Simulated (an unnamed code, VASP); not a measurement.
## Al in two plane-wave programs

One calculation is typed for both programs; each brings its own data sets. How far apart do they land? Of the first pair: The structure shown is the start of the unnamed-code relaxation below; VASP solves that cell, so the two are compared at the walk's first step.

Main program and level: unnamed code; plane waves, with VASP 6.6.1 beside it; PBEsol.

## (1) Set-up

The cell holds 10 atoms: 10 Al. Its edges and angles: a = 2.864 Å, b = 2.864 Å, c = 32.225 Å, α = 90.0°, β = 90.0°, γ = 90.0°. It derives from Al. As first built, before any earlier steps moved the atoms or strained the cell (in the runner's words): stoichiometric True; symmetric True; series ['metal Al100', 10, 'layers']. Vacuum lies along c.

## (2) the unnamed code: relaxation, PBEsol

The unnamed code runs on its PAW soft_1 files.

The two programs are compared at the cell with which this relaxation starts, whose forces are those of its first step.

input.yaml reads:

```yaml
crystal:
  lattice:
    - [2.8637824638, 0.0, 0.0]
    - [0.0, 2.8637824638, 0.0]
    - [0.0, 0.0, 32.225]
  atoms:
    - { symbol: Al, position: [0.0, 0.0, 0.782777347] }
    - { symbol: Al, position: [0.5, 0.5, 0.719937936] }
    - { symbol: Al, position: [0.0, 0.0, 0.657098526] }
    - { symbol: Al, position: [0.5, 0.5, 0.594259116] }
    - { symbol: Al, position: [0.0, 0.0, 0.531419705] }
    - { symbol: Al, position: [0.5, 0.5, 0.468580295] }
    - { symbol: Al, position: [0.0, 0.0, 0.405740884] }
    - { symbol: Al, position: [0.5, 0.5, 0.342901474] }
    - { symbol: Al, position: [0.0, 0.0, 0.280062064] }
    - { symbol: Al, position: [0.5, 0.5, 0.217222653] }
kpoints:
  mp_grid: { grid: [10, 10, 1] }
scf:
  occupations: { method: fermi_dirac, width: 0.05 }
  n_extra_bands: 10
hamiltonian:
  xc: pbesol
  pseudopotentials: { kind: paw, paw: { folder: soft_1 }, xc_functional: pbe }
output:
  forces: true
  write_potential: true
  volumetric_format: []
relax:
  f_tol: 0.03
  max_steps: 45
  constraints: [{ sites: [3, 4, 5, 6] }]
```

Run with:

```
$ dft run input.yaml --threads 4 --pin off --max-ram 11264MiB --backend cpu --events-out ev --progress --plain --runs-dir out
```

Numbers of over 12 decimals in the logs are rounded to 6 here.

The program printed:

```text
scf.n_extra_bands = 10 over 15 filled bands (N_el = 30.0): the run solves 25 bands
Engine: dft, aarch64-unknown-linux-gnu
Pseudopotentials: kind: paw
Pseudopotential: Al, paw, valence charge 3, recommended cutoff 420 eV (normal), soft_1/Al.paw
Functional definition: PBEsol
  exchange = pbesol_x
  correlation = pbesol_c
Crystal: 10 atoms, lattice volume = 264.285 Å³
Basis set: ecut = 420 eV, 5167 PW (Γ), exchange–correlation on 40×40×432 points (8 copies of the dense FFT grid, shifted against one another)
Bands: 25, of which v1, the nominal top of the filled ones, is band 15 counted from 1 (14 counted from 0)
Symmetry: 16 space group operations
Space group: P4/nmm (ITA 129), of the structure as read, at distance tolerance 6.4e-5 Å
k-points: 21 of 100
Non-local potential: Al, projectors of the file, l = 0: 2, l = 1: 2, l = 2: 1
PAW form: soft (Blöchl's): semilocal exchange-correlation on the pseudo side does not see the compensation charge
PAW frozen core: Al, regenerated for the run's functional, and the local potential with it (the file was generated under x = pbe(κ = 0.804, μ = 0.219515), c = pbe(β = 0.066725))
PAW one-centre angular grid: Al, 110 points (default); XC on 64 Gauss nodes
Initial density: superposition of atomic densities (neutral atoms: chi_scale 0, normalization atom)
Initial wavefunctions: pseudopotential atomic-orbital guess
Functional: x = pbesol(κ = 0.804, μ = 0.123457), c = pbesol(β = 0.046)
SCF iter   1: F=—  HF=-5245.390554 eV  |F-HF|=—  |Δ(HF+E_count)|=         —  Δρ=2.04e-2  dr2=1.66e1  ethr=3.10e-3  ⟨swp⟩=9.2  Hψ=3363  notcnv=0  defer=3
preconditioner: auto → LDOS  [metal: Δε(μ)=0.089 eV  Ē_g=6.818 eV  σ=0.050 eV  W_gap=0.39  n_scr=18 (ndim 8)  ℏωp=12.5 eV  f_vac=0.283  D(μ)=5.12/eV (n_scr^D=18)  β→1.0]
SCF iter   2: F=—  HF=-5244.326324 eV  |F-HF|=—  |Δ(HF+E_count)|=    1.06e0  Δρ=6.73e-3  dr2=2.06e-1  ethr=3.10e-3  ⟨swp⟩=4.1  Hψ=1265  notcnv=0  defer=50
SCF iter   3: F=—  HF=-5244.317049 eV  |F-HF|=—  |Δ(HF+E_count)|=   9.27e-3  Δρ=1.89e-3  dr2=4.86e-2  ethr=6.85e-4  ⟨swp⟩=3.4  Hψ=969  notcnv=0  defer=53
SCF iter   4: F=—  HF=-5244.308574 eV  |F-HF|=—  |Δ(HF+E_count)|=   8.48e-3  Δρ=3.33e-4  dr2=1.38e-3  ethr=1.62e-4  ⟨swp⟩=3.0  Hψ=925  notcnv=0  defer=53
SCF iter   5: F=—  HF=-5244.308676 eV  |F-HF|=—  |Δ(HF+E_count)|=   1.02e-4  Δρ=1.12e-4  dr2=1.77e-4  ethr=4.59e-6  ⟨swp⟩=2.2  Hψ=869  notcnv=0  defer=53
SCF iter   6: F=-5244.308659 eV  HF=-5244.308663 eV  |F-HF|=3.94e-6  |Δ(HF+E_count)|=   1.31e-5  Δρ=1.66e-5  dr2=5.00e-6  ethr=7.50e-8  ⟨swp⟩=11.6  Hψ=4516  notcnv=0
SCF 1 converged in 6 iterations: F = -5244.308659 eV  dr2 = 5.00e-6
  greatest PAW one-centre occupation: 0.481 electrons in one spin orbital (limit 2), on the Al atom at site 9 (counted from 0), in its partial waves of l = 0
relax step   1: F+E_penalty+E_count = -5244.30865894 eV  Δ(F+E_penalty+E_count) = +0.000e0 eV  max|allowed force component| = 8.293e-2 eV/Å  Δτ_max = 0.0000 Å  (6 SCF iters, dr2 threshold 2.25e-5 eV, accepted)
[...]
relax step   2: F+E_penalty+E_count = -5244.31433488 eV  Δ(F+E_penalty+E_count) = -5.676e-3 eV  max|allowed force component| = 5.904e-2 eV/Å  Δτ_max = 0.0917 Å  (6 SCF iters, accepted)
[...]
relax step   3: F+E_penalty+E_count = -5244.31532745 eV  Δ(F+E_penalty+E_count) = -9.926e-4 eV  max|allowed force component| = 3.992e-3 eV/Å  Δτ_max = 0.0180 Å  (5 SCF iters, accepted)
NSCF: frozen V_eff on 21 k-points
the search or the solves at the SCF's close seem to have found levels that the self-consistency loop had missed (the run counts 2). By its estimate they hold under 1e-12 electrons; where the run keeps them, the occupations were computed again with them
WARN: The output density's exchange-correlation potential varies sharply where the density is thin. Do not read a vacuum level from v_tot or v_xc, or from such a field of the output density. On a cell that repeats whose density bears no net charge and no dipole along the vacuum's axis use v_es (v_loc + v_h of the components); under efield.dipole_correction with no amplitude use v_es + v_field, which holds any externa [...]
SCF converged after 5 iterations
Free energy (F): -5244.315327 eV
Harris-Foulkes:  -5244.315327 eV  (|F-HF|=1.11e-8)
Internal energy: -5244.283602 eV  (E = F + TS)
E sigma→0 (E₀):  -5244.299465 eV
Entropy (-TS):   -0.031726 eV (-3.173 meV/atom)
Fermi energy:    3.377840 eV
--- Per-component energies (eV) ---
  E_band       = -27.452141
  E_kinetic    = 218.583765
  E_local      = -7097.826625  (includes V_loc(G=0)·N_el)
  E_nonlocal   = 100.828449
  E_hartree    = 3536.725025
  E_xc         = -370.119124
  E_vxc        = -288.308800  (∫ρ·V_xc dr)
  E_paw        = -4566.730492  (= ΣΔE_a)
  E_vpaw       = -34.184474  (= ΣTr[D̂ρ^β])
  E_aug_tail   = -0.000025  (compensation charges beyond the density's cutoff)
  E_ewald      = 2934.064032
  E_core_change = 0.191391  (= ΣΔE_core)
  E_smearing   = -0.031726  (= −TS)
  E_closure    = 0.000000  (closes the sum)
  Σ components = -5244.315327   (vs F -5244.315327, Δ=0.00e0)
--- Forces (eV/Å), atoms counted from 1 ---
  atom   1  Al     0.00000000     0.00000000     0.00071918
  atom   2  Al    -0.00000000     0.00000000     0.00399212
  atom   3  Al     0.00000000     0.00000000     0.00142108
  atom   4  Al     0.00000000     0.00000000    -0.01531427
  atom   5  Al     0.00000000     0.00000000    -0.04714452
  atom   6  Al     0.00000000     0.00000000     0.04714452
  atom   7  Al     0.00000000     0.00000000     0.01531427
  atom   8  Al     0.00000000     0.00000000    -0.00142108
  atom   9  Al    -0.00000000     0.00000000    -0.00399212
  atom  10  Al     0.00000000     0.00000000    -0.00071918
  max |Σ_I F_I| component: 4.12e-18 eV/Å
--- Band table (eV; the first three rows and the last of 21) ---
  k-point 0: bands = [... 11 lower, 2.9434, 4.4394, 5.8946, 6.9651, 7.8697, 8.0275, 8.6660, 8.9344, ... 6 higher]
  k-point 1: bands = [... 11 lower, 3.1109, 4.6010, 6.0408, 6.1854, 6.4384, 6.8317, 7.1190, 7.3464, ... 6 higher]
  k-point 2: bands = [... 11 lower, 3.3236, 3.6810, 3.7628, 4.0828, 4.6105, 5.1526, 5.2957, 6.1204, ... 6 higher]
  k-point 20: bands = [... 11 lower, 2.0918, 2.3638, 2.3638, 2.4909, 2.4909, 3.0121, 3.0121, 3.1728, ... 6 higher]
--- Relaxed structure (3 steps of the walk, 3 accepted, 0 SCFs on fresh bases) ---
  F+E_penalty+E_count = -5244.31532745 eV   max|allowed force component| = 3.992e-3 eV/Å
  atoms:
    - { symbol: Al, position: [0, 0.0, 0.785065] }
    - { symbol: Al, position: [0.500000, 0.500000, 0.721454] }
    - { symbol: Al, position: [0, 0.0, 0.657536] }
    - { symbol: Al, position: [0.500000, 0.500000, 0.594259] }
    - { symbol: Al, position: [0.0, 0.0, 0.531420] }
    - { symbol: Al, position: [0.500000, 0.500000, 0.468580] }
    - { symbol: Al, position: [0.0, 0.0, 0.405740884] }
    - { symbol: Al, position: [0.500000, 0.500000, 0.342464] }
    - { symbol: Al, position: [0, 0, 0.278546] }
    - { symbol: Al, position: [0.500000, 0.500000, 0.214935] }
```

The job ended after 6 s (4 threads of Arm Neoverse V1, shared host; peak memory 0.58 GiB).

## (3) VASP: single point, PBEsol, start cell, pair 1

The same cell, functional, mesh and smearing now go to VASP, with its own data sets.

Lines of VASP's logs that name or quote its potential files are left out.

INCAR reads:

```
SYSTEM = Al
PREC = Accurate
ENCUT = 400
EDIFF = 1E-06
NELM = 120
ISMEAR = -1
SIGMA = 0.05
LREAL = .FALSE.
ALGO = Normal
GGA = PS
NBANDS = 25
LORBIT = 11
LWAVE = .FALSE.
LCHARG = .FALSE.
ISIF = 2
LASPH = .TRUE.
GGA_COMPAT = .FALSE.
KPAR = 2
```

POSCAR reads:

```
Al
1.0
    2.8637824638      0.0000000000      0.0000000000
    0.0000000000      2.8637824638      0.0000000000
    0.0000000000      0.0000000000     32.2250000000
Al
10
Direct
    1.0000000000      0.0000000000      0.7827773468
    0.5000000000      0.5000000000      0.7199379364
    1.0000000000      0.0000000000      0.6570985260
    0.5000000000      0.5000000000      0.5942591156
    1.0000000000      0.0000000000      0.5314197052
    0.5000000000      0.5000000000      0.4685802948
    1.0000000000      0.0000000000      0.4057408844
    0.5000000000      0.5000000000      0.3429014740
    1.0000000000      0.0000000000      0.2800620636
    0.5000000000      0.5000000000      0.2172226532
```

KPOINTS reads:

```
Automatic mesh
0
Gamma
10 10 1
0 0 0
```

Potentials, in the order of the species: Al (PBE family, release 64).

Run with:

```
$ mpirun -np 2 vasp_std
```

The program printed:

```text
[banner, memory and clock lines left out]
running    2 mpi-ranks, on    1 nodes
 distrk:  each k-point on    1 cores,    2 groups
 distr:  one band on    1 cores,    1 groups

 POSCAR found type information on POSCAR Al
 POSCAR found :  1 types and      10 ions
|                                                                             |
|               ----> ADVICE to this user running VASP <----                  |
|                                                                             |
|     You enforced a specific xc type in the INCAR file but a different       |
|     [... a line on the potential file left out ...]
|     I HOPE YOU KNOW WHAT YOU ARE DOING!                                     |
|                                                                             |

 LDA part: xc-table for (Slater+PW92), standard interpolation
 POSCAR, INCAR and KPOINTS ok, starting setup
 FFT: planning ... GRIDC
 FFT: planning ... GRID_SOFT
 FFT: planning ... GRID
 WAVECAR not read
 entering main loop
       N       E                     dE             d eps       ncg     rms          rms(c)
DAV:   1     0.474894060120E+02    0.47489E+02   -0.85607E+03  1050   0.738E+02
DAV:   2    -0.362390597387E+02   -0.83728E+02   -0.77110E+02  1353   0.125E+02
DAV:   3    -0.405610483955E+02   -0.43220E+01   -0.41116E+01  1546   0.267E+01
DAV:   4    -0.407051872062E+02   -0.14414E+00   -0.14273E+00  1675   0.544E+00
DAV:   5    -0.407087473066E+02   -0.35601E-02   -0.35581E-02  1650   0.848E-01    0.462E+00
DAV:   6    -0.443364034584E+02   -0.36277E+01   -0.18600E+01  1675   0.185E+01    0.566E+00
DAV:   7    -0.398453714857E+02    0.44910E+01   -0.16866E+01  1534   0.172E+01    0.255E+00
DAV:   8    -0.398514872883E+02   -0.61158E-02   -0.30717E+00  1242   0.530E+00    0.122E+00
DAV:   9    -0.397413456771E+02    0.11014E+00   -0.26546E-01  1356   0.256E+00    0.397E-01
DAV:  10    -0.397405375763E+02    0.80810E-03   -0.40907E-02  1428   0.876E-01    0.346E-01
DAV:  11    -0.397410004241E+02   -0.46285E-03   -0.40162E-03  1320   0.311E-01    0.207E-01
DAV:  12    -0.397403075820E+02    0.69284E-03   -0.12831E-03  1366   0.175E-01    0.130E-01
DAV:  13    -0.397398983155E+02    0.40927E-03   -0.10841E-03  1310   0.137E-01    0.592E-02
DAV:  14    -0.397398822483E+02    0.16067E-04   -0.24490E-04  1439   0.683E-02    0.323E-02
DAV:  15    -0.397397882866E+02    0.93962E-04   -0.10334E-04  1244   0.378E-02    0.340E-02
DAV:  16    -0.397398551141E+02   -0.66827E-04   -0.62229E-05  1220   0.240E-02    0.281E-02
DAV:  17    -0.397400085774E+02   -0.15346E-03   -0.39524E-05  1192   0.264E-02    0.185E-02
DAV:  18    -0.397401271965E+02   -0.11862E-03   -0.79356E-06  1288   0.119E-02    0.153E-02
DAV:  19    -0.397402215568E+02   -0.94360E-04   -0.52607E-06  1140   0.969E-03    0.168E-02
DAV:  20    -0.397402393104E+02   -0.17754E-04   -0.27989E-06  1012   0.582E-03    0.783E-03
DAV:  21    -0.397402616237E+02   -0.22313E-04   -0.19544E-06   937   0.553E-03    0.530E-03
DAV:  22    -0.397402644512E+02   -0.28275E-05   -0.26965E-07   788   0.245E-03    0.202E-03
DAV:  23    -0.397402662463E+02   -0.17951E-05   -0.98426E-08   732   0.134E-03    0.215E-04
DAV:  24    -0.397402671013E+02   -0.85506E-06   -0.39709E-08   732   0.775E-04
   1 F= -.39740267E+02 E0= -.39722877E+02  d E =-.347805E-01
```

From OUTCAR (step 3):

```text
ion  position               nearest neighbor table
   1  0.000  0.000  0.783-   2 2.86   2 2.86   2 2.86   2 2.86
   2  0.500  0.500  0.720-   1 2.86   3 2.86   1 2.86   3 2.86   1 2.86   3 2.86   1 2.86   3 2.86

  LATTYP: Found a simple tetragonal cell.
 ALAT       =     2.8637824638
 C/A-ratio  =    11.2526005056

 Subroutine GETGRP returns: Found 16 space group operations
 (whereof  8 operations were pure point group operations)

The static configuration has the point symmetry C_4v.
 The point group associated with its full space group is D_4h.

 Found     21 irreducible k-points:

   k-points           NKPTS =     21   k-points in BZ     NKDIM =     21   number of bands    NBANDS=     25

   dimension x,y,z NGX =    20 NGY =   20 NGZ =  210
   dimension x,y,z NGXF=    40 NGYF=   40 NGZF=  420

   ENCUT  =  400.0 eV  29.40 Ry    5.42 a.u.   4.67  4.67 52.55*2*pi/ulx,y,z

   NELECT =      30.0000    total number of electrons

 k-points in reciprocal lattice and weights: Automatic mesh
   0.00000000  0.00000000  0.00000000       0.010
   0.10000000  0.00000000  0.00000000       0.040
   0.20000000  0.00000000  0.00000000       0.040
   0.30000000  0.00000000  0.00000000       0.040
   0.40000000  0.00000000  0.00000000       0.040
   0.50000000  0.00000000  0.00000000       0.020
   0.10000000  0.10000000  0.00000000       0.040
   0.20000000  0.10000000  0.00000000       0.080
   0.30000000  0.10000000  0.00000000       0.080
[...]
0.50000000  0.40000000  0.00000000       0.040
   0.50000000  0.50000000  0.00000000       0.010

 average (electrostatic) potential at core
       1 -76.9050       2 -76.9406       3 -76.9608       4 -76.9026       5 -76.9142
       6 -76.9142       7 -76.9026       8 -76.9608       9 -76.9406      10 -76.9050

 E-fermi :   3.4016

 k-point     1 :       0.0000    0.0000    0.0000
  band No.  band energies     occupation
    ...
      8      -2.5896      2.00000
      9      -1.2986      2.00000
     10       0.1772      2.00000
     11       0.9835      2.00000
     12       3.0548      1.99806
     13       4.5860      0.00000
     14       6.0286      0.00000
     15       7.0666      0.00000
     16       7.9649      0.00000
     17       8.1168      0.00000
    ...

 k-point     2 :       0.1000    0.0000    0.0000
  band No.  band energies     occupation
    ...
      8      -2.4149      2.00000
      9      -1.1253      2.00000
     10       0.3499      2.00000
     11       1.1503      2.00000
     12       3.2217      1.94672
     13       4.7448      0.00000
     14       6.1674      0.00000
     15       6.1911      0.00000
     16       6.4127      0.00000
     17       6.8195      0.00000
    ...

 k-point     3 :       0.2000    0.0000    0.0000
  band No.  band energies     occupation
    ...
      8      -1.8925      2.00000
      9      -0.6073      2.00000
     10       0.8640      2.00000
     11       1.6499      2.00000
     12       3.3457      1.50694
     13       3.6469      0.01471
     14       3.8556      0.00023
     15       4.0580      0.00000
     16       4.6124      0.00000
     17       5.3018      0.00000
    ...

  Total       -4.5985802     -4.5985802      0.7942930      0.0000000      0.0000000     -0.0000000
  in kB      -27.8779847    -27.8779847      4.8152446      0.0000000      0.0000000     -0.0000000
  external PRESSURE =     -16.9802416 kB  Pullay stress =       0.0000000 kB

  energy-cutoff  :      400.00
  volume of cell :      264.29
      direct lattice vectors                 reciprocal lattice vectors
     2.863782464  0.000000000  0.000000000     0.349188534  0.000000000  0.000000000
     0.000000000  2.863782464  0.000000000     0.000000000  0.349188534  0.000000000
     0.000000000  0.000000000 32.225000000     0.000000000  0.000000000  0.031031808

 POSITION                                       TOTAL-FORCE (eV/Angst)
 -----------------------------------------------------------------------------------
      0.00000      0.00000     25.22500        -0.000000     -0.000000      0.087413
      1.43189      1.43189     23.20000         0.000000     -0.000000      0.023183
      0.00000      0.00000     21.17500         0.000000     -0.000000     -0.074699
      1.43189      1.43189     19.15000         0.000000     -0.000000     -0.041309
      0.00000      0.00000     17.12500         0.000000     -0.000000     -0.044125
      1.43189      1.43189     15.10000        -0.000000      0.000000      0.044125
      0.00000      0.00000     13.07500         0.000000     -0.000000      0.041309
      1.43189      1.43189     11.05000         0.000000      0.000000      0.074699
      0.00000      0.00000      9.02500         0.000000      0.000000     -0.023183
      1.43189      1.43189      7.00000         0.000000     -0.000000     -0.087413
 -----------------------------------------------------------------------------------
    total drift:                               -0.000000      0.000000     -0.000000

  FREE ENERGIE OF THE ION-ELECTRON SYSTEM (eV)
  ---------------------------------------------------
  free  energy   TOTEN  =       -39.7402671013 eV

  energy  without entropy=      -39.7054866016  energy(sigma->0) =      -39.72287685

 total charge
# of ion       s       p       d       tot
------------------------------------------
    1        0.469   0.293   0.000   0.762
    2        0.430   0.339   0.000   0.768
    3        0.431   0.335   0.000   0.767
    4        0.430   0.337   0.000   0.768
    5        0.428   0.338   0.000   0.766
    6        0.428   0.338   0.000   0.766
    7        0.430   0.337   0.000   0.768
    8        0.431   0.335   0.000   0.767
    9        0.430   0.339   0.000   0.768
   10        0.469   0.293   0.000   0.762
--------------------------------------------------
tot          4.378   3.284   0.000   7.663

[... 3 further parts left out ...]
```

## (4) Comparison

Known differences besides the potentials themselves: the cutoff is 420 eV in the unnamed code and 400 eV in VASP; the unnamed code makes its cores anew for this functional, VASP keeps those of its PBE data sets. Total energies have different zeros and are not compared.

Forces (eV/Å; atoms numbered as in POSCAR):

| atom | unnamed code x, y, z | VASP x, y, z |
| --- | --- | --- |
| Al1 | 0.000, 0.000, 0.083 | 0.000, 0.000, 0.087 |
| Al2 | 0.000, 0.000, 0.023 | 0.000, 0.000, 0.023 |
| Al3 | 0.000, 0.000, -0.074 | 0.000, 0.000, -0.075 |
| Al4 | 0.000, 0.000, -0.041 | 0.000, 0.000, -0.041 |
| Al5 | 0.000, 0.000, -0.044 | 0.000, 0.000, -0.044 |
| Al6 | 0.000, 0.000, 0.044 | 0.000, 0.000, 0.044 |
| Al7 | 0.000, 0.000, 0.041 | 0.000, 0.000, 0.041 |
| Al8 | 0.000, 0.000, 0.074 | 0.000, 0.000, 0.075 |
| Al9 | 0.000, 0.000, -0.023 | 0.000, 0.000, -0.023 |
| Al10 | 0.000, 0.000, -0.083 | 0.000, 0.000, -0.087 |

The forces differ by 1.2 meV/Å r.m.s., which is 3.4 % of the r.m.s. force of 0.034 eV/Å (both taken over all components). Where the cell holds vacuum, a pressure given here is an average over it and none of the material.

## (5) the unnamed code: relaxation, PBEsol

This run makes the geometry at which the two programs are then compared.

The structure compared here is the end of the unnamed-code relaxation.

This is the run of step 2 again, met here at its other cell.

[end of part 1 of 2]

[Lines on the potential files, build, host, timing and source positions are cut from VASP's logs without a mark.]

[Logs are printed without paths, hosts, clocks, repeated set-up lines and the standing remarks that a program may print on its own settings, such as how far it seeks lower states.]

[Hosts, paths, dates, database ids (printed as entryN), source tags and the programs' standing remarks are cut or masked in the printed files.]

[VASP runs that did not converge can be left out without a line of their own.]
